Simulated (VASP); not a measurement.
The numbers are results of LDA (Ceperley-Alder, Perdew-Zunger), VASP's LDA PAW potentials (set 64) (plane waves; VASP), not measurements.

VASP input:

File KPOINTS:
```
k-points along high-symmetry lines
10
Line-mode
Reciprocal
  0.000000   0.000000   0.000000 ! GAMMA
  0.000000   0.500000   0.000000 ! X

  0.000000   0.500000   0.000000 ! X
  0.500000   0.500000   0.000000 ! M

  0.500000   0.500000   0.000000 ! M
  0.000000   0.000000   0.000000 ! GAMMA

  0.000000   0.000000   0.000000 ! GAMMA
  0.000000   0.000000   0.500000 ! Z

  0.000000   0.000000   0.500000 ! Z
  0.000000   0.500000   0.500000 ! R

  0.000000   0.500000   0.500000 ! R
  0.500000   0.500000   0.500000 ! A

  0.500000   0.500000   0.500000 ! A
  0.000000   0.000000   0.500000 ! Z

  0.000000   0.500000   0.000000 ! X
  0.000000   0.500000   0.500000 ! R

  0.500000   0.500000   0.000000 ! M
  0.500000   0.500000   0.500000 ! A
```

INCAR:
```
# general
SYSTEM  = SnO
PREC    = Accurate
ENCUT   = 520   # plane-wave cut-off (eV)
LREAL   = .FALSE.   # projection in real space or not
LASPH   = .TRUE.   # aspherical one-centre terms
ICHARG  = 11   # fixed density

# electronic loop
EDIFF   = 1E-7   # SCF stop (eV)
NELM    = 100   # most electronic steps
ALGO    = Normal
LMAXMIX = 4

# smearing
ISMEAR  = 0
SIGMA   = 0.05

# output
LWAVE   = .FALSE.
LCHARG  = .FALSE.
LORBIT  = 11
```

POSCAR:
```
SnO
9.2799210
  0.4062606552   0.0000000000   0.0000000000
  0.0000000000   0.4062606552   0.0000000000
  0.0000000000   0.0000000000   0.5000000175
Sn O
2 2
Cart
  0.2031303276   0.0000000000   0.3762079010
  0.0000000000   0.2031303276   0.1237921165
  0.2031303276   0.2031303276   0.0000000000
  0.0000000000   0.0000000000   0.0000000000
```

POTCAR, in this order: Sn_d O (LDA.64 set). Program: vasp_std. Read from the step before: CHGCAR.

Output of the run:

**OSZICAR**
```
       N       E                     dE             d eps       ncg     rms          rms(c)
DAV:   1     0.386338058290E+03    0.38634E+03   -0.20764E+04  4368   0.263E+03
DAV:   2     0.265109842626E+02   -0.35983E+03   -0.35389E+03  4648   0.586E+02
DAV:   3    -0.232732826908E+02   -0.49784E+02   -0.48968E+02  5232   0.188E+02
DAV:   4    -0.251837978035E+02   -0.19105E+01   -0.19011E+01  4800   0.404E+01
DAV:   5    -0.252389106233E+02   -0.55113E-01   -0.55099E-01  5704   0.692E+00
DAV:   6    -0.252409131020E+02   -0.20025E-02   -0.20025E-02  5640   0.112E+00
DAV:   7    -0.252409883095E+02   -0.75208E-04   -0.75206E-04  6200   0.173E-01
DAV:   8    -0.252409893523E+02   -0.10427E-05   -0.10437E-05  5800   0.197E-02
DAV:   9    -0.252409894000E+02   -0.47748E-07   -0.47493E-07  4040   0.296E-03
   1 F= -.25240989E+02 E0= -.25240064E+02  d E =-.185074E-02
```

OUTCAR:
```
 val. band max:        7.5321898813   @ k =   0.4444   0.4444   0.0000

 cond. band min:       7.5455027180   @ k =   0.0000   0.1667   0.0000



 k-point     1 :       0.0000    0.0000    0.0000
  band No.  band energies     occupation
      1     -14.3919      2.00000
      2     -13.9328      2.00000
      3     -13.9328      2.00000
      4     -13.9140      2.00000
      5     -13.8704      2.00000
      6     -13.8666      2.00000
      7     -13.7968      2.00000
      8     -13.7925      2.00000
      9     -13.7747      2.00000
     10     -13.7747      2.00000
     11     -12.6587      2.00000
     12      -9.6980      2.00000
     13      -0.2053      2.00000
     14       0.5697      2.00000
     15       1.0581      2.00000
     16       1.0581      2.00000
     17       3.9938      2.00000
     18       4.3147      2.00000
     19       4.3147      2.00000
     20       7.6127      0.02905
     21       9.9194      0.00000
     22      12.0868      0.00000
     23      12.0868      0.00000
     24      12.3326      0.00000

 k-point     2 :       0.0000    0.0556    0.0000
  band No.  band energies     occupation
      1     -14.3900      2.00000
      2     -13.9322      2.00000
      3     -13.9317      2.00000
      4     -13.9132      2.00000
      5     -13.8690      2.00000
      6     -13.8668      2.00000
      7     -13.8125      2.00000
      8     -13.7936      2.00000
      9     -13.7757      2.00000
     10     -13.7739      2.00000
     11     -12.6265      2.00000
     12      -9.7154      2.00000
     13      -0.2263      2.00000
     14       0.5804      2.00000
     15       1.0796      2.00000
     16       1.0796      2.00000
     17       3.9427      2.00000
     18       4.2790      2.00000
     19       4.2852      2.00000
     20       7.6233      0.01308
     21      10.0166      0.00000
     22      11.6862      0.00000
     23      12.1073      0.00000
     24      12.5114      0.00000

...
```

SnO comes out metallic here: bands cross the Fermi level, so the lines "val. band max" and "cond. band min" give only the nearest levels below and above it, not the edges of a gap. The density is held fixed in this step, so its total energy and stress have no physical meaning. Unless said otherwise, spin-orbit coupling is left out, though it shifts the bands of the heavy elements here.

The compound is SnO in the litharge structure. It was relaxed first, which changed the volume by -6 %.
